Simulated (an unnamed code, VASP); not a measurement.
# Hf2NF2 in two plane-wave programs

One calculation is typed for both programs; each brings its own data sets. How far apart do they land? The cell is taken from a series of runs on this material, whose earlier steps may have relaxed, scaled, displaced or heated it; both programs get it as it stands.

Method: plane waves, with VASP 6.6.1 beside it; PBEsol, in the unnamed code.

## 1. Set-up

The cell holds 5 atoms: 1 N, 2 Hf and 2 F. Cell: a = 3.219 Å, b = 3.219 Å, c = 33.200 Å, α = 90.0°, β = 90.0°, γ = 120.0°. Vacuum lies along c.

Coordinates:

```xyz
5
Lattice="3.2187 0.0000 0.0000 -1.6094 2.7875 0.0000 0.0000 0.0000 33.2000" Properties=species:S:1:pos:R:3
N     0.0000    0.0000   10.0000
Hf    0.0000    1.8583   11.1410
Hf    1.6094    0.9292    8.8590
F     1.6094    0.9292   12.4687
F     0.0000    1.8583    7.5313
```

## 2. VASP: zone-centre phonons, PBEsol

Second derivatives magnify differences that forces hide, and they need a tight electronic threshold.

Lines of VASP's logs that name or quote its potential files are left out.

The input, INCAR:

```
SYSTEM = Hf2NF2
PREC = Accurate
ENCUT = 600
EDIFF = 1E-08
NELM = 120
ISMEAR = 1
SIGMA = 0.15
LREAL = .FALSE.
ALGO = Normal
GGA = PS
NBANDS = 25
LASPH = .TRUE.
LORBIT = 11
LWAVE = .FALSE.
LCHARG = .FALSE.
ISIF = 2
IBRION = 8
GGA_COMPAT = .FALSE.
NELMDL = -8
KPAR = 2
```

The input, POSCAR:

```
Hf2NF2
1.0
    3.2187313270      0.0000000000      0.0000000000
   -1.6093656635      2.7875030971      0.0000000000
    0.0000000000      0.0000000000     33.2000000000
N Hf F
1 2 2
Direct
    0.0000000000      0.0000000000      0.3012048193
    0.3333333333      0.6666666667      0.3355722146
    0.6666666667      0.3333333333      0.2668374240
    0.6666666667      0.3333333333      0.3755645556
    0.3333333333      0.6666666667      0.2268450829
```

The input, KPOINTS:

```
Automatic mesh
0
Gamma
12 12 1
0 0 0
```

The projector-augmented-wave data sets are N, Hf_pv and F (PBE family, release 64).

Started as:

```sh
mpirun -np 2 vasp_std
```

Numbers of over 12 decimals in the logs are rounded to 6 here.

The program printed:

```text
[banner, memory and clock lines left out]
running    2 mpi-ranks, on    1 nodes
 distrk:  each k-point on    1 cores,    2 groups
 distr:  one band on    1 cores,    1 groups

 POSCAR found type information on POSCAR N HfF
 POSCAR found :  3 types and       5 ions
|                                                                             |
|               ----> ADVICE to this user running VASP <----                  |
|                                                                             |
|     You enforced a specific xc type in the INCAR file but a different       |
|     [... a line on the potential file left out ...]
|     I HOPE YOU KNOW WHAT YOU ARE DOING!                                     |
|                                                                             |

 LDA part: xc-table for (Slater+PW92), standard interpolation
 POSCAR, INCAR and KPOINTS ok, starting setup
 FFT: planning ... GRIDC
 FFT: planning ... GRID_SOFT
 FFT: planning ... GRID
 WAVECAR not read
 entering main loop
       N       E                     dE             d eps       ncg     rms          rms(c)
DAV:   1     0.334917324353E+03    0.33492E+03   -0.20362E+04  1174   0.136E+03
DAV:   2    -0.115714003095E+02   -0.34649E+03   -0.34110E+03  1296   0.313E+02
DAV:   3    -0.501160511095E+02   -0.38545E+02   -0.38316E+02  1194   0.105E+02
DAV:   4    -0.508525904270E+02   -0.73654E+00   -0.72981E+00  1267   0.165E+01
DAV:   5    -0.508687037069E+02   -0.16113E-01   -0.16101E-01  1260   0.221E+00
DAV:   6    -0.508692783263E+02   -0.57462E-03   -0.57451E-03  1316   0.425E-01
DAV:   7    -0.508692990565E+02   -0.20730E-04   -0.20729E-04  1260   0.740E-02
DAV:   8    -0.508693000555E+02   -0.99896E-06   -0.99852E-06  1324   0.167E-02    0.704E+01
DAV:   9    -0.459647686018E+02    0.49045E+01   -0.24245E+01  1169   0.291E+01    0.480E+01
DAV:  10    -0.457881473163E+02    0.17662E+00   -0.21277E+00  1200   0.963E+00    0.514E+00
DAV:  11    -0.457368017459E+02    0.51346E-01   -0.24517E-01  1259   0.262E+00    0.176E+00
DAV:  12    -0.457287916952E+02    0.80101E-02   -0.22444E-02  1257   0.105E+00    0.414E-01
DAV:  13    -0.457268072978E+02    0.19844E-02   -0.40000E-03  1332   0.518E-01    0.274E-01
DAV:  14    -0.457265712947E+02    0.23600E-03   -0.61576E-04  1292   0.166E-01    0.908E-02
[...]
DAV:  24    -0.457283044670E+02   -0.64013E-05   -0.21090E-07  1019   0.111E-03    0.438E-04
DAV:  25    -0.457283060032E+02   -0.15362E-05   -0.27645E-08  1068   0.490E-04    0.982E-05
DAV:  26    -0.457283066390E+02   -0.63577E-06   -0.12065E-08   916   0.276E-04    0.182E-04
DAV:  27    -0.457283068082E+02   -0.16926E-06   -0.23255E-09   940   0.168E-04    0.599E-05
DAV:  28    -0.457283068911E+02   -0.82902E-07   -0.13226E-09   883   0.106E-04    0.359E-05
DAV:  29    -0.457283069223E+02   -0.31180E-07    0.38810E-10   857   0.573E-05    0.304E-05
DAV:  30    -0.457283069354E+02   -0.13056E-07    0.45759E-10   760   0.364E-05    0.269E-05
DAV:  31    -0.457283069408E+02   -0.54683E-08    0.46073E-10   784   0.266E-05
   1 F= -.45728307E+02 E0= -.45727190E+02  d E =-.334956E-02
 Linear response reoptimize wavefunctions to high precision
DAV:   1    -0.457283069458E+02   -0.49904E-08    0.47484E-10   816   0.163E-05
DAV:   2    -0.457283069459E+02   -0.90949E-10    0.49495E-10   669   0.485E-06
 Linear response DOF=           6
 Linear response progress:
  Degree of freedom:   1/  6
       N       E                     dE             d eps       ncg     rms          rms(c)
RMM:   1    -0.230128365189E+00   -0.23013E+00    0.18614E-01  4665   0.217E+00
RMM:   2    -0.228653335147E+00    0.14750E-02   -0.15434E-02  3722   0.417E-01    0.853E-01
RMM:   3    -0.229788790101E+00   -0.11355E-02   -0.25260E-03  3622   0.143E-01    0.500E-01
RMM:   4    -0.231276042129E+00   -0.14873E-02   -0.73191E-04  3474   0.119E-01    0.325E-02
RMM:   5    -0.231105581488E+00    0.17046E-03   -0.64679E-05  3792   0.283E-02    0.174E-02
RMM:   6    -0.230980993423E+00    0.12459E-03   -0.86256E-06  3628   0.129E-02    0.536E-03
[...]
RMM:  18    -0.202281234333E+00   -0.47244E-07   -0.63159E-07  7721   0.139E-04    0.413E-06
RMM:  19    -0.202281245292E+00   -0.10959E-07   -0.43835E-07  8446   0.131E-04    0.316E-06
RMM:  20    -0.202281250151E+00   -0.48589E-08   -0.31764E-07  6842   0.127E-04    0.332E-06
RMM:  21    -0.202281263144E+00   -0.12992E-07   -0.24680E-07  7504   0.125E-04    0.176E-06
RMM:  22    -0.202281268311E+00   -0.51677E-08   -0.17613E-07  6565   0.122E-04    0.110E-06
RMM:  23    -0.202281269037E+00   -0.72607E-09   -0.15412E-07  6113   0.121E-04    0.154E-06
RMM:  24    -0.202281273108E+00   -0.40705E-08   -0.10624E-07  6748   0.121E-04    0.846E-07
RMM:  25    -0.202281277334E+00   -0.42260E-08   -0.10098E-07  6709   0.120E-04    0.737E-07
RMM:  26    -0.202281274672E+00    0.26617E-08   -0.65627E-08  6018   0.120E-04    0.863E-07
 first order change of Fermi-energy  -0.18572E-03
 force on displaced ion       2 direction 1 : -13.058   0.003   0.001
 Linear response progress:
  Degree of freedom:   4/  6
       N       E                     dE             d eps       ncg     rms          rms(c)
RMM:   1    -0.287568905660E+00   -0.28757E+00    0.37662E+00  1145   0.965E+00
RMM:   2    -0.288758974624E+00   -0.11901E-02   -0.44607E-02  1427   0.113E+00    0.815E-01
RMM:   3    -0.288779420439E+00   -0.20446E-04   -0.34535E-03  1616   0.202E-01    0.582E-01
RMM:   4    -0.288485706021E+00    0.29371E-03   -0.10550E-03  1820   0.128E-01    0.105E-01
RMM:   5    -0.288487141035E+00   -0.14350E-05   -0.14178E-04  1967   0.382E-02    0.434E-02
RMM:   6    -0.288498985119E+00   -0.11844E-04   -0.20937E-07  1968   0.146E-02    0.231E-02
RMM:   7    -0.288520558507E+00   -0.21573E-04   -0.24502E-05  1817   0.123E-02    0.130E-02
RMM:   8    -0.288520019814E+00    0.53869E-06    0.74938E-06  1780   0.570E-03    0.523E-03
RMM:   9    -0.288525056138E+00   -0.50363E-05   -0.10959E-05  1860   0.420E-03    0.194E-03
RMM:  10    -0.288525854588E+00   -0.79845E-06   -0.46727E-06  1889   0.283E-03    0.110E-03
RMM:  11    -0.288529335597E+00   -0.34810E-05   -0.12780E-05  1758   0.313E-03    0.550E-04
RMM:  12    -0.288531871547E+00   -0.25360E-05   -0.13198E-05  1869   0.258E-03    0.567E-04
RMM:  13    -0.288531547168E+00    0.32438E-06   -0.50008E-06  1880   0.982E-04    0.175E-04
RMM:  14    -0.288531436568E+00    0.11060E-06   -0.39747E-06  1812   0.682E-04    0.129E-04
[...]
RMM:  40    -0.288531425204E+00    0.10492E-08   -0.24645E-06  1668   0.999E-05    0.107E-06
RMM:  41    -0.288531425950E+00   -0.74575E-09   -0.26503E-06  1671   0.999E-05    0.852E-07
RMM:  42    -0.288531425343E+00    0.60678E-09   -0.25195E-06  1657   0.999E-05    0.131E-06
RMM:  43    -0.288531426652E+00   -0.13093E-08   -0.27186E-06  1660   0.100E-04    0.109E-06
RMM:  44    -0.288531425104E+00    0.15481E-08   -0.25879E-06  1655   0.998E-05    0.143E-06
RMM:  45    -0.288531425445E+00   -0.34027E-09   -0.27648E-06  1656   0.999E-05    0.141E-06
RMM:  46    -0.288531425082E+00    0.36289E-09   -0.26439E-06  1655   0.999E-05    0.170E-06
RMM:  47    -0.288531425554E+00   -0.47275E-09   -0.28303E-06  1654   0.999E-05    0.157E-06
 first order change of Fermi-energy   0.49237E+01
 force on displaced ion       2 direction 3 :  -0.000   0.000 -25.274
 Linear response progress:
  Degree of freedom:   5/  6
       N       E                     dE             d eps       ncg     rms          rms(c)
RMM:   1    -0.541159418852E+00   -0.54116E+00    0.50078E-01  7214   0.386E+00
RMM:   2    -0.521085908964E+00    0.20074E-01   -0.27415E-02  5492   0.982E-01    0.337E-01
RMM:   3    -0.522477852706E+00   -0.13919E-02   -0.15404E-03  6461   0.173E-01    0.241E-01
RMM:   4    -0.524293110534E+00   -0.18153E-02   -0.28883E-04  5983   0.971E-02    0.218E-02
RMM:   5    -0.524010475244E+00    0.28264E-03   -0.28180E-05  6202   0.214E-02    0.146E-02
RMM:   6    -0.523957237986E+00    0.53237E-04   -0.26058E-06  6653   0.692E-03    0.106E-02
RMM:   7    -0.523952596052E+00    0.46419E-05   -0.38173E-07  6703   0.261E-03    0.569E-03
RMM:   8    -0.523965464527E+00   -0.12868E-04   -0.49150E-08  6658   0.163E-03    0.151E-03
RMM:   9    -0.523969470789E+00   -0.40063E-05    0.55329E-07  6780   0.571E-04    0.197E-04
RMM:  10    -0.523970536487E+00   -0.10657E-05    0.20227E-07  6986   0.193E-04    0.127E-04
RMM:  11    -0.523971514516E+00   -0.97803E-06    0.80231E-08  6495   0.160E-04    0.224E-05
RMM:  12    -0.523971548103E+00   -0.33587E-07    0.22188E-08  6761   0.868E-05    0.147E-05
RMM:  13    -0.523971538290E+00    0.98133E-08   -0.48521E-08  6642   0.722E-05    0.686E-06
 first order change of Fermi-energy   0.85259E-04
 force on displaced ion       4 direction 1 :  -3.428   0.000   0.001
 Linear response progress:
  Degree of freedom:   6/  6
       N       E                     dE             d eps       ncg     rms          rms(c)
RMM:   1    -0.587556703907E+00   -0.58756E+00    0.49685E-01  1884   0.387E+00
RMM:   2    -0.566139865115E+00    0.21417E-01   -0.25004E-02  1394   0.953E-01    0.344E-01
RMM:   3    -0.567024380000E+00   -0.88451E-03   -0.17519E-03  1641   0.193E-01    0.267E-01
RMM:   4    -0.567972005179E+00   -0.94763E-03   -0.96454E-04  1582   0.133E-01    0.798E-02
RMM:   5    -0.567991155308E+00   -0.19150E-04   -0.32398E-04  1669   0.599E-02    0.498E-02
RMM:   6    -0.567873400123E+00    0.11776E-03   -0.15586E-05  1577   0.184E-02    0.317E-02
RMM:   7    -0.567694026272E+00    0.17937E-03   -0.63714E-06  1653   0.137E-02    0.524E-03
RMM:   8    -0.567676398425E+00    0.17628E-04   -0.23691E-06  1612   0.406E-03    0.303E-03
RMM:   9    -0.567649979437E+00    0.26419E-04   -0.51254E-06  1672   0.494E-03    0.205E-03
RMM:  10    -0.567615364065E+00    0.34615E-04   -0.36338E-06  1608   0.353E-03    0.123E-03
RMM:  11    -0.567590426111E+00    0.24938E-04   -0.30207E-06  1643   0.287E-03    0.552E-04
RMM:  12    -0.567576735996E+00    0.13690E-04   -0.22954E-06  1777   0.194E-03    0.367E-04
RMM:  13    -0.567573880960E+00    0.28550E-05   -0.13254E-06  1732   0.774E-04    0.135E-04
RMM:  14    -0.567572802260E+00    0.10787E-05   -0.12162E-06  1789   0.642E-04    0.850E-05
[...]
RMM:  21    -0.567571301004E+00   -0.46123E-08   -0.88439E-07  1735   0.977E-05    0.243E-06
RMM:  22    -0.567571294348E+00    0.66558E-08   -0.93989E-07  1729   0.897E-05    0.779E-07
RMM:  23    -0.567571289584E+00    0.47643E-08   -0.90084E-07  1747   0.854E-05    0.851E-07
RMM:  24    -0.567571288665E+00    0.91927E-09   -0.93288E-07  1698   0.830E-05    0.370E-07
RMM:  25    -0.567571289561E+00   -0.89643E-09   -0.85146E-07  1685   0.817E-05    0.281E-07
RMM:  26    -0.567571290434E+00   -0.87249E-09   -0.92297E-07  1702   0.817E-05    0.231E-07
RMM:  27    -0.567571290588E+00   -0.15449E-09   -0.88491E-07  1611   0.814E-05    0.119E-07
RMM:  28    -0.567571290895E+00   -0.30637E-09   -0.95727E-07  1584   0.814E-05    0.825E-08
 first order change of Fermi-energy  -0.31138E+01
 force on displaced ion       4 direction 3 :  -0.000   0.000  -9.686
 Linear response finished
```

(Continued in part 2 of 3.)

[Lines on the potential files, build, host, timing and source positions are cut from VASP's logs without a mark.]

[Logs are printed without paths, hosts, clocks, repeated set-up lines and the standing remarks that a program may print on its own settings, such as how far it seeks lower states.]

[Hosts, paths, dates, database ids (printed as entryN), source tags and the programs' standing remarks are cut or masked in the printed files.]

[VASP runs that did not converge can be left out without a line of their own.]
